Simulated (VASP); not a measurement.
Calculation: PBE GGA, VASP's PBE PAW potentials (set 64) (plane waves; VASP).

VASP ran on this input.

**KPOINTS**
```
kpoints
0
gamma
  7 7 2
0 0 0
```

POSCAR:
```
Tb
11.7152560
  0.3107996957   0.0000000000   0.0000000000
 -0.1553998479   0.2691604008   0.0000000000
  0.0000000000   0.0000000000   1.0000000000
Tb
4
direct
  0.0074650000  -0.0086130000   0.0014030000
  0.0100040000   0.0171540000   0.4996370000
  0.3230020000   0.6719510000   0.2477710000
  0.6595290000   0.3195080000   0.7511890000
```

**INCAR**
```
! general
SYSTEM =Tb
PREC   =Accurate
ENCUT  =300
LREAL  =.FALSE.
LASPH  =.TRUE.

! electronic loop
EDIFF  =1E-6
NELM   =100
ALGO   =Normal
LMAXMIX=6

! smearing
ISMEAR =-1
SIGMA  =0.1

! functional
GGA    =PE

! spin
ISPIN  =2
MAGMOM =4*6.0

! ions
ISIF   =2

! output
LWAVE  =.FALSE.
LCHARG =.FALSE.
LORBIT =11
```

POTCAR, in this order: Tb (PBE.64 set). Program: vasp_std.

Output

### OSZICAR
```
...
DAV:  12    -0.501213374116E+02    0.13750E+02   -0.14365E+02 14534   0.415E+01    0.985E+01
DAV:  13    -0.448415243669E+02    0.52798E+01   -0.52635E+01 17521   0.471E+01    0.100E+02
DAV:  14    -0.397199719657E+02    0.51216E+01   -0.18513E+01 17179   0.226E+01    0.781E+01
DAV:  15    -0.400412994795E+02   -0.32133E+00   -0.16798E+01 15812   0.327E+01    0.565E+01
DAV:  16    -0.461023090329E+02   -0.60610E+01   -0.20987E+01 14839   0.561E+01    0.102E+02
DAV:  17    -0.414856741992E+02    0.46166E+01   -0.25691E+01 17638   0.205E+01    0.620E+01
DAV:  18    -0.398802737638E+02    0.16054E+01   -0.52807E+00 16095   0.293E+01    0.555E+01
DAV:  19    -0.406663675625E+02   -0.78609E+00   -0.30324E+00 17789   0.989E+00    0.611E+01
DAV:  20    -0.402833456741E+02    0.38302E+00   -0.17790E+01 15838   0.273E+01    0.473E+01
DAV:  21    -0.405706460848E+02   -0.28730E+00   -0.23150E+00 16248   0.131E+01    0.422E+01
DAV:  22    -0.405110488436E+02    0.59597E-01   -0.12403E+00 18318   0.104E+01    0.382E+01
DAV:  23    -0.404678316101E+02    0.43217E-01   -0.21791E-01 20552   0.179E+00    0.402E+01
DAV:  24    -0.406873246475E+02   -0.21949E+00   -0.15362E-01 18791   0.283E+00    0.442E+01
DAV:  25    -0.406653465764E+02    0.21978E-01   -0.80791E-01 15892   0.740E+00    0.413E+01
DAV:  26    -0.408839441908E+02   -0.21860E+00   -0.66621E-01 16941   0.399E+00    0.428E+01
DAV:  27    -0.408967078954E+02   -0.12764E-01   -0.39472E-01 17711   0.433E+00    0.400E+01
DAV:  28    -0.407028716210E+02    0.19384E+00   -0.43812E-01 15415   0.784E+00    0.401E+01
DAV:  29    -0.406709441695E+02    0.31927E-01   -0.58344E-01 17760   0.903E+00    0.354E+01
DAV:  30    -0.405970038036E+02    0.73940E-01   -0.75603E-01 18102   0.590E+00    0.312E+01
DAV:  31    -0.404958582464E+02    0.10115E+00   -0.12956E-01 19419   0.409E+00    0.305E+01
DAV:  32    -0.404378394520E+02    0.58019E-01   -0.10271E-01 18935   0.314E+00    0.283E+01
DAV:  33    -0.403688462285E+02    0.68993E-01   -0.18391E-01 19627   0.274E+00    0.267E+01
DAV:  34    -0.402699689229E+02    0.98877E-01   -0.71595E-02 18732   0.250E+00    0.260E+01
DAV:  35    -0.401579986255E+02    0.11197E+00   -0.31506E-02 19579   0.172E+00    0.256E+01
DAV:  36    -0.400400382947E+02    0.11796E+00   -0.20414E-02 18569   0.255E+00    0.251E+01
DAV:  37    -0.397525214633E+02    0.28752E+00   -0.84944E-02 17466   0.401E+00    0.232E+01
DAV:  38    -0.392852809278E+02    0.46724E+00   -0.13884E-01 16626   0.559E+00    0.218E+01
DAV:  39    -0.390180768707E+02    0.26720E+00   -0.17240E-01 18578   0.368E+00    0.213E+01
DAV:  40    -0.389831162962E+02    0.34961E-01   -0.46017E-02 19497   0.211E+00    0.202E+01
DAV:  41    -0.389774042373E+02    0.57121E-02   -0.12624E-02 20608   0.799E-01    0.199E+01
DAV:  42    -0.388939723865E+02    0.83432E-01   -0.11909E-02 17856   0.149E+00    0.202E+01
DAV:  43    -0.386407549379E+02    0.25322E+00   -0.60979E-02 17270   0.293E+00    0.193E+01
DAV:  44    -0.384886232577E+02    0.15213E+00   -0.45418E-02 18547   0.202E+00    0.184E+01
DAV:  45    -0.384707549556E+02    0.17868E-01   -0.13908E-02 19550   0.744E-01    0.183E+01
DAV:  46    -0.384368519725E+02    0.33903E-01   -0.32133E-03 20088   0.423E-01    0.182E+01
DAV:  47    -0.384319718770E+02    0.48801E-02   -0.10011E-03 20984   0.159E-01    0.183E+01
DAV:  48    -0.384290081873E+02    0.29637E-02   -0.15024E-04 20415   0.598E-02    0.183E+01
DAV:  49    -0.384559593136E+02   -0.26951E-01   -0.85795E-04 15385   0.374E-01    0.185E+01
DAV:  50    -0.383959541935E+02    0.60005E-01   -0.36523E-03 15538   0.750E-01    0.181E+01
DAV:  51    -0.382210675271E+02    0.17489E+00   -0.28859E-02 15541   0.168E+00    0.170E+01
DAV:  52    -0.381883173907E+02    0.32750E-01   -0.84166E-03 17794   0.641E-01    0.169E+01
DAV:  53    -0.381907544611E+02   -0.24371E-02   -0.12420E-03 19664   0.207E-01    0.169E+01
DAV:  54    -0.381905977692E+02    0.15669E-03   -0.13681E-04 20976   0.586E-02    0.169E+01
DAV:  55    -0.381904465772E+02    0.15119E-03   -0.16736E-05 15592   0.287E-02    0.169E+01
DAV:  56    -0.379630342307E+02    0.22741E+00   -0.18460E+00 14303   0.832E+00    0.265E+01
DAV:  57    -0.379689124775E+02   -0.58782E-02   -0.11635E-01 17518   0.268E+00    0.290E+01
DAV:  58    -0.379118477727E+02    0.57065E-01   -0.50697E-02 18501   0.123E+00    0.299E+01
DAV:  59    -0.378901365467E+02    0.21711E-01   -0.11264E-02 20205   0.919E-01    0.307E+01
DAV:  60    -0.378455043638E+02    0.44632E-01   -0.91129E-03 18074   0.711E-01    0.299E+01
DAV:  61    -0.474881588016E+02   -0.96427E+01   -0.17922E+01 14782   0.161E+01    0.817E+01
DAV:  62    -0.420154196067E+02    0.54727E+01   -0.76374E-01 15829   0.877E+00    0.766E+01
DAV:  63    -0.404555692308E+02    0.15599E+01   -0.20038E-01 18861   0.360E+00    0.698E+01
DAV:  64    -0.404510657847E+02    0.45034E-02   -0.44477E-02 19600   0.903E-01    0.697E+01
DAV:  65    -0.405448712267E+02   -0.93805E-01   -0.30723E-03 19784   0.378E-01    0.704E+01
DAV:  66    -0.409147212546E+02   -0.36985E+00   -0.41324E-01 15685   0.838E+00    0.639E+01
DAV:  67    -0.396745633935E+02    0.12402E+01   -0.75175E-01 14922   0.769E+00    0.507E+01
DAV:  68    -0.393827412579E+02    0.29182E+00   -0.65225E-01 17613   0.406E+00    0.431E+01
DAV:  69    -0.390536028924E+02    0.32914E+00   -0.84918E-01 17492   0.354E+00    0.352E+01
DAV:  70    -0.387440364881E+02    0.30957E+00   -0.36221E-01 18972   0.299E+00    0.312E+01
DAV:  71    -0.385402484639E+02    0.20379E+00   -0.28121E-01 16955   0.664E+00    0.288E+01
DAV:  72    -0.383481067301E+02    0.19214E+00   -0.96986E-02 18668   0.457E+00    0.276E+01
DAV:  73    -0.383132618502E+02    0.34845E-01   -0.84966E-02 21072   0.261E+00    0.274E+01
DAV:  74    -0.382603789090E+02    0.52883E-01   -0.77775E-02 19379   0.243E+00    0.272E+01
DAV:  75    -0.383036278092E+02   -0.43249E-01   -0.36824E-02 18414   0.207E+00    0.271E+01
DAV:  76    -0.380786550857E+02    0.22497E+00   -0.71569E-02 16489   0.410E+00    0.250E+01
DAV:  77    -0.381092681242E+02   -0.30613E-01   -0.30335E-02 17886   0.249E+00    0.245E+01
DAV:  78    -0.381839031986E+02   -0.74635E-01   -0.23741E-02 19008   0.187E+00    0.250E+01
DAV:  79    -0.381743447392E+02    0.95585E-02   -0.49570E-03 20483   0.455E-01    0.249E+01
DAV:  80    -0.381726227761E+02    0.17220E-02   -0.64192E-04 20647   0.164E-01    0.249E+01
DAV:  81    -0.377689706844E+02    0.40365E+00   -0.13379E-01 15087   0.550E+00    0.209E+01
DAV:  82    -0.377817139656E+02   -0.12743E-01   -0.99469E-02 18020   0.245E+00    0.188E+01
DAV:  83    -0.379020206692E+02   -0.12031E+00   -0.96707E-02 17727   0.294E+00    0.205E+01
DAV:  84    -0.380133745863E+02   -0.11135E+00   -0.60477E-02 18667   0.273E+00    0.229E+01
DAV:  85    -0.379818775070E+02    0.31497E-01   -0.18016E-02 20029   0.137E+00    0.227E+01
DAV:  86    -0.377594557999E+02    0.22242E+00   -0.44283E-01 16368   0.550E+00    0.218E+01
DAV:  87    -0.378866605647E+02   -0.12720E+00   -0.83482E-02 16908   0.306E+00    0.207E+01
DAV:  88    -0.379035054297E+02   -0.16845E-01   -0.35629E-02 19205   0.240E+00    0.190E+01
DAV:  89    -0.379090495195E+02   -0.55441E-02   -0.25380E-02 21175   0.153E+00    0.170E+01
DAV:  90    -0.379515902677E+02   -0.42541E-01   -0.17158E-02 18421   0.161E+00    0.159E+01
DAV:  91    -0.380264818610E+02   -0.74892E-01   -0.16794E-01 17296   0.503E+00    0.145E+01
DAV:  92    -0.380146812937E+02    0.11801E-01   -0.64148E-02 19043   0.297E+00    0.115E+01
DAV:  93    -0.380539669447E+02   -0.39286E-01   -0.51080E-02 18169   0.300E+00    0.105E+01
DAV:  94    -0.380827694568E+02   -0.28803E-01   -0.30208E-02 18165   0.270E+00    0.120E+01
DAV:  95    -0.380502176958E+02    0.32552E-01   -0.27727E-02 19395   0.173E+00    0.118E+01
DAV:  96    -0.380782751383E+02   -0.28057E-01   -0.28529E-01 17939   0.591E+00    0.153E+01
DAV:  97    -0.379921908450E+02    0.86084E-01   -0.15585E-01 16657   0.437E+00    0.105E+01
DAV:  98    -0.380181784697E+02   -0.25988E-01   -0.10232E-01 18280   0.361E+00    0.914E+00
DAV:  99    -0.380574848735E+02   -0.39306E-01   -0.34059E-02 17837   0.343E+00    0.101E+01
DAV: 100    -0.380674616144E+02   -0.99767E-02   -0.30870E-02 19464   0.224E+00
   1 F= -.38067462E+02 E0= -.37663734E+02  d E =-.807456E+00  mag=    24.6649
```

File OUTCAR:
```
------------------------ aborting loop EDIFF was not reached (unconverged)  ----------------------------
  FORCE on cell =-STRESS in cart. coord.  units (eV):
  Direction    XX          YY          ZZ          XY          YZ          ZX
  --------------------------------------------------------------------------------------
  Total        0.7924543     -2.3337873     -8.3081892     -1.9520634      1.0196565     -1.1360827
  in kB        9.4392547    -27.7987172    -98.9623178    -23.2518442     12.1455550    -13.5323567
  external PRESSURE =     -39.1072601 kB  Pullay stress =       0.0000000 kB
  volume of cell :      134.51
      direct lattice vectors                 reciprocal lattice vectors
     3.641098000  0.000000000  0.000000000     0.274642429  0.158564899  0.000000000
    -1.820549000  3.153283000  0.000000000     0.000000000  0.317129798  0.000000000
     0.000000000  0.000000000 11.715256000     0.000000000  0.000000000  0.085358783
 POSITION                                       TOTAL-FORCE (eV/Angst)
 -----------------------------------------------------------------------------------
     -1.77769      3.12612      0.01644        -0.050278      0.011834      0.030089
      0.00520      0.05409      5.85338        -0.013905     -0.054867     -0.136346
     -0.04724      2.11885      2.90270         0.065326     -0.006641      0.304292
      1.81973      1.00750      8.80037        -0.001143      0.049674     -0.198034
 -----------------------------------------------------------------------------------
    total drift:                               -0.026249      0.003012      0.042870
  FREE ENERGIE OF THE ION-ELECTRON SYSTEM (eV)
  ---------------------------------------------------
  free  energy   TOTEN  =       -38.0674616144 eV

  energy  without entropy=      -37.2600059352  energy(sigma->0) =      -37.66373377

 total charge

# of ion       s       p       d       f       tot
--------------------------------------------------
    1        2.082   5.580   0.483   8.130  16.275
    2        2.081   5.583   0.481   8.749  16.893
    3        2.083   5.582   0.476   8.005  16.146
    4        2.082   5.583   0.472   7.737  15.873
--------------------------------------------------
tot          8.327  22.328   1.911  32.621  65.187

 magnetization (x)

# of ion       s       p       d       f       tot
--------------------------------------------------
    1        0.002  -0.038   0.105   5.670   5.738
    2        0.002  -0.029   0.162   5.055   5.191
    3        0.001  -0.031   0.123   5.795   5.888
    4        0.001  -0.030   0.134   6.060   6.165
--------------------------------------------------
tot          0.005  -0.129   0.524  22.581  22.981
```
(Selected blocks of OUTCAR.)

**stdout**
```
...
DAV:  81    -0.377689706844E+02    0.40365E+00   -0.13379E-01 15087   0.550E+00    0.209E+01
DAV:  82    -0.377817139656E+02   -0.12743E-01   -0.99469E-02 18020   0.245E+00    0.188E+01
DAV:  83    -0.379020206692E+02   -0.12031E+00   -0.96707E-02 17727   0.294E+00    0.205E+01
DAV:  84    -0.380133745863E+02   -0.11135E+00   -0.60477E-02 18667   0.273E+00    0.229E+01
DAV:  85    -0.379818775070E+02    0.31497E-01   -0.18016E-02 20029   0.137E+00    0.227E+01
DAV:  86    -0.377594557999E+02    0.22242E+00   -0.44283E-01 16368   0.550E+00    0.218E+01
DAV:  87    -0.378866605647E+02   -0.12720E+00   -0.83482E-02 16908   0.306E+00    0.207E+01
DAV:  88    -0.379035054297E+02   -0.16845E-01   -0.35629E-02 19205   0.240E+00    0.190E+01
DAV:  89    -0.379090495195E+02   -0.55441E-02   -0.25380E-02 21175   0.153E+00    0.170E+01
DAV:  90    -0.379515902677E+02   -0.42541E-01   -0.17158E-02 18421   0.161E+00    0.159E+01
DAV:  91    -0.380264818610E+02   -0.74892E-01   -0.16794E-01 17296   0.503E+00    0.145E+01
DAV:  92    -0.380146812937E+02    0.11801E-01   -0.64148E-02 19043   0.297E+00    0.115E+01
DAV:  93    -0.380539669447E+02   -0.39286E-01   -0.51080E-02 18169   0.300E+00    0.105E+01
DAV:  94    -0.380827694568E+02   -0.28803E-01   -0.30208E-02 18165   0.270E+00    0.120E+01
DAV:  95    -0.380502176958E+02    0.32552E-01   -0.27727E-02 19395   0.173E+00    0.118E+01
DAV:  96    -0.380782751383E+02   -0.28057E-01   -0.28529E-01 17939   0.591E+00    0.153E+01
DAV:  97    -0.379921908450E+02    0.86084E-01   -0.15585E-01 16657   0.437E+00    0.105E+01
DAV:  98    -0.380181784697E+02   -0.25988E-01   -0.10232E-01 18280   0.361E+00    0.914E+00
DAV:  99    -0.380574848735E+02   -0.39306E-01   -0.34059E-02 17837   0.343E+00    0.101E+01
DAV: 100    -0.380674616144E+02   -0.99767E-02   -0.30870E-02 19464   0.224E+00

 -----------------------------------------------------------------------------
|                                                                             |
|           W    W    AA    RRRRR   N    N  II  N    N   GGGG   !!!           |
|           W    W   A  A   R    R  NN   N  II  NN   N  G    G  !!!           |
|           W    W  A    A  R    R  N N  N  II  N N  N  G       !!!           |
|           W WW W  AAAAAA  RRRRR   N  N N  II  N  N N  G  GGG   !            |
|           WW  WW  A    A  R   R   N   NN  II  N   NN  G    G                |
|           W    W  A    A  R    R  N    N  II  N    N   GGGG   !!!           |
|                                                                             |
|     The electronic self-consistency was not achieved in the given           |
|     number of steps (NELM). The forces and other quantities evaluated       |
|     might not be reliable so examine the results carefully. If you find     |
|     spurious results, we suggest increasing NELM, if you were close to      |
|     convergence or switching to a different ALGO or adjusting the           |
|     density mixing parameters otherwise.                                    |
|                                                                             |
 -----------------------------------------------------------------------------

   1 F= -.38067462E+02 E0= -.37663734E+02  d E =-.807456E+00  mag=    24.6649
```

Convergence was not reached.

At this cut-off the stress carries a Pulay error, which pulls relaxed volumes low.

The structure was generated: Tb was put into an ordered model structure, which need not be its known phase. The cell was not relaxed at this level, atoms are displaced from their ideal sites.
